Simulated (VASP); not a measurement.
# 1T-CaI2 monolayer and its bilayer, part 2 of 2

What are the lattice, gap and band positions of 1T-CaI2 monolayer, and what does a second sheet change?

VASP 6.6.1, plane waves and PAW; the level of theory is named at each step.

So far. Step 12 (A rigid stacking): Energy at zero smearing: -21.23409 eV. Step 13 (Relaxing the bilayer): The run ended after 18 ionic steps, 0.016 eV below its first step, once the forces on the free atoms met EDIFFG = -0.015.

### 14. Levels and bands of the bilayer

The same static run as for one sheet shows what the neighbour does to the levels.

File INCAR:

```
SYSTEM = CaI2
PREC = Normal
ENCUT = 350
EDIFF = 1E-06
NELM = 120
ISMEAR = 0
SIGMA = 0.03
LREAL = .FALSE.
ALGO = Fast
GGA = PE
IVDW = 12
NBANDS = 28
LORBIT = 11
LWAVE = .FALSE.
LCHARG = .FALSE.
KPAR = 4
IDIPOL = 3
LDIPOL = .TRUE.
DIPOL = 0.5 0.5 0.5
LVHAR = .TRUE.
LVACPOTAV = .TRUE.
NEDOS = 1500
```

File POSCAR:

```
CaI2
1.0
    4.4441583729      0.0000000000      0.0000000000
   -2.2220791864      3.8487540494      0.0000000000
    0.0000000000      0.0000000000     27.2495088456
Ca I
2 4
Direct
    0.0000000000      0.0000000000      0.3727321995
    0.0000000000      0.0000000000      0.6272678005
    0.3333333300      0.6666666700      0.3072221287
    0.6666666700      0.3333333300      0.4380563176
    0.3333333300      0.6666666700      0.5619436824
    0.6666666700      0.3333333300      0.6927778713
```

File KPOINTS:

```
Automatic mesh
0
Gamma
9 9 1
0 0 0
```

File KPOINTS_OPT:

```
Line mode
14
Line-mode
Reciprocal
  0.00000000   0.00000000   0.00000000 GAMMA
  0.50000000   0.00000000   0.00000000 M

  0.50000000   0.00000000   0.00000000 M
  0.33333333   0.33333333   0.00000000 K

  0.33333333   0.33333333   0.00000000 K
  0.00000000   0.00000000   0.00000000 GAMMA
```

Potentials, in the order of the species: Ca_pv and I (PBE family, release 64).

The run is started by

```bash
mpirun -np 4 vasp_std
```

The job ended after 88 s (4 MPI ranks of AMD EPYC 7R43, shared host; peak memory 1.1 GiB).

Numbers from this step:

```
electronic cycles                                 : 30
Fermi energy                                      : -2.334 eV
least gap on mesh and path                        : 3.717 eV
least direct gap on mesh and path                 : 4.244 eV
vacuum levels                                     : 4.166, 4.166 eV
ionisation potentials of the upper and lower face : 6.627, 6.627 eV
electron affinities of the upper and lower face   : 2.910, 2.910 eV
```

Electronic bands along the path, in eV, zero at the valence-band top; v1 is the highest filled band, c1 the lowest empty one:

| point | v4 | v3 | v2 | v1 | c1 | c2 | c3 | c4 |
| --- | --- | --- | --- | --- | --- | --- | --- | --- |
| Γ | -0.07 | -0.07 | 0.00 | 0.00 | 4.51 | 4.53 | 4.60 | 4.61 |
| 0.54 of the way | -0.46 | -0.45 | -0.35 | -0.23 | 4.03 | 4.10 | 5.09 | 5.13 |
| M | -0.71 | -0.70 | -0.62 | -0.61 | 3.72 | 3.79 | 5.46 | 5.47 |
| 0.54 of the way | -0.87 | -0.85 | -0.65 | -0.63 | 4.26 | 4.27 | 5.30 | 5.34 |
| K | -0.91 | -0.91 | -0.65 | -0.65 | 4.85 | 4.99 | 5.02 | 5.02 |
| 0.46 of the way | -0.65 | -0.57 | -0.44 | -0.32 | 4.45 | 4.52 | 4.56 | 4.64 |
| Γ | -0.07 | -0.07 | 0.00 | 0.00 | 4.51 | 4.53 | 4.60 | 4.60 |

Of the projections kept (Ca, I), the largest for each band there; the rest of the weight can lie on other orbitals:

| point | v4 | v3 | v2 | v1 | c1 | c2 | c3 | c4 |
| --- | --- | --- | --- | --- | --- | --- | --- | --- |
| Γ | I 0.97 | I 0.97 | I 0.97 | I 0.97 | Ca 0.79 | Ca 0.89 | Ca 0.95 | Ca 0.94 |
| M | I 0.87 | I 0.90 | I 0.90 | I 0.92 | Ca 0.87 | Ca 0.89 | Ca 0.91 | Ca 0.91 |
| K | I 0.89 | I 0.89 | I 0.87 | I 0.87 | Ca 0.94 | Ca 0.96 | Ca 0.88 | Ca 0.88 |
| Γ | I 0.97 | I 0.97 | I 0.97 | I 0.97 | Ca 0.79 | Ca 0.88 | Ca 0.95 | Ca 0.95 |

The planar average of the electrostatic potential oscillates, so the rows of the table below give means over windows of 1 Å about each position, cut where the curve ends. Its maxima inside the range that stand out by 2 % of the span (Å: eV): 9.4: -0.210, 10.9: -0.256, 13.6: 5.85, 16.3: -0.256, 17.8: -0.210. Its minima: 8.4: -8.92, 10.2: -2.78, 11.9: -8.98, 15.4: -8.98, 17.1: -2.78, 18.8: -8.92.

Zero at the Fermi level. Table of planar average of the electrostatic potential by height; means over each step:

| height (Å) | planar average of the electrostatic potential (eV) |
| --- | --- |
| 0 | 6.50 |
| 1 | 6.50 |
| 2 | 6.50 |
| 3 | 6.50 |
| 4 | 6.50 |
| 5 | 6.50 |
| 6 | 6.44 |
| 7 | 5.34 |
| 8 | -4.75 |
| 9 | -3.89 |
| 10 | -2.05 |
| 11 | -1.94 |
| 12 | -7.19 |
| 13 | 3.37 |
| 14 | 4.94 |
| 15 | -5.44 |
| 16 | -3.48 |
| 17 | -2.13 |
| 18 | -2.16 |
| 19 | -6.90 |
| 20 | 3.95 |
| 21 | 6.38 |
| 22 | 6.49 |
| 23 | 6.50 |
| 24 | 6.50 |
| 25 | 6.50 |
| 26 | 6.50 |
| 27 | 6.50 |

Density of states in the PAW spheres, an atom over height of the layer and energy from the Fermi level.

Ten even steps from '_' (0.00 states/eV) to '@' (2.42 states/eV), each cell a mean:
```
____________
____________
--__====__--
@@::@@@@::@@
**..++++..**
--__::::__--
--..----..--
::..----..::
____________
____________
____________
____________
____________
____________
____________
____________
____________
____________
____________
____________
____________
____________
```
Columns: height of the layer (Å) from 8.4 to 18.9 (not evenly spaced); rows upwards: energy from the Fermi level (eV) from -7.9 to 0.5.

The map of layer states is cut here 0.5 eV above the Fermi level, so it leaves out the states above that.

The vacuum level lies 6.63 eV above the highest filled level at the upper face; both faces agree, as the slab has next to no dipole.

The program found no field-free point at its default tolerance, but its printed level agrees with the flat part of the planar average.

### 15. Derived quantities

This step: monolayer and bilayer, PBE + D3(BJ); plane waves and PAW (VASP 6.6.1).

Derived from the runs above.

This step gave:

| Quantity | Value |
| --- | --- |
| polarisability per area of the slab or monolayer | 0.4103 Å |
| gap with spin orbit | 3.449 eV |
| binding energy | -11.71 meV/Å² |
| interlayer gap | 3.376 Å |
| bilayer gap | 3.717 eV |
| bilayer level below vacuum | 6.627 eV |
| lattice a | 4.444 Å |
| lattice b | 4.444 Å |
| thickness | 3.575 Å |
| monolayer gap | 3.789 eV |
| ionisation potential at the upper face | 6.643 eV |

VASP counts both for electrons: a positive EFIELD is a field along -c, and a positive dipole, in electrons times A, points along -c. Field, by row:

| EFIELD (eV/Å) | dipole along z of the monolayer (e Å) | energy change of the monolayer (eV) |
| --- | --- | --- |
| -0.1 | -0.04874 | -0.002441 |
| 0 | 0 | 0 |
| 0.1 | 0.04874 | -0.002441 |

Rigid sheets, 3.1 Å apart. Stackings, by row:

| stacking | energy above the lowest (meV/Å²) |
| --- | --- |
| same orientation, shift 0.00 0.00 | 0 |
| turned by 180 degrees, shift 0.33 0.67 | 0.2879 |
| same orientation, shift 0.67 0.33 | 0.5742 |
| same orientation, shift 0.33 0.67 | 36.73 |
| turned by 180 degrees, shift 0.00 0.00 | 36.75 |

The polarisability is the slope of the dipole against the field, as a volume for each unit of area.

### 16. Outcome

```json
{
  "lattice a": "4.44 Å",
  "monolayer gap": "3.79 eV",
  "gap with spin orbit": "3.45 eV",
  "binding energy": "-11.7 meV/Å²",
  "interlayer gap": "3.38 Å",
  "bilayer gap": "3.72 eV",
  "polarisability per area of the slab or monolayer": "0.410 Å"
}
```

**Reading.** The monolayer relaxes to a = 4.444 Å and has a gap of 3.79 eV (3.45 eV with spin-orbit coupling). The ionisation potential is 6.64 eV at both faces. Of 5 rigid stackings the lowest has the upper sheet in the same orientation and shifted by (0.00, 0.00) in cell vectors, and the highest lies 36.8 meV/Å² above it. Relaxed, the sheets lie 3.38 Å apart and bind by 11.7 meV/Å². The next stacking lies close, and only the lowest was relaxed, so the order could change. The second sheet narrows the gap, to 3.72 eV. All runs are without spin polarisation. The bilayer keeps the monolayer's lattice, and only high-symmetry stackings were tried. Semilocal gaps are too small. Levels against the vacuum, binding and the bilayer's gap are without spin-orbit coupling.

[Lines on the potential files, build, host, timing and source positions are cut from VASP's logs without a mark.]

[Logs are printed without paths, hosts, clocks, repeated set-up lines and the standing remarks that a program may print on its own settings, such as how far it seeks lower states.]

[Hosts, paths, dates, database ids (printed as entryN), source tags and the programs' standing remarks are cut or masked in the printed files.]

[Runs that stopped without an error message from VASP are left out.]

[In band tables of VASP the shares of atoms and orbitals are scaled to a sum of 1 inside the atoms' spheres.]
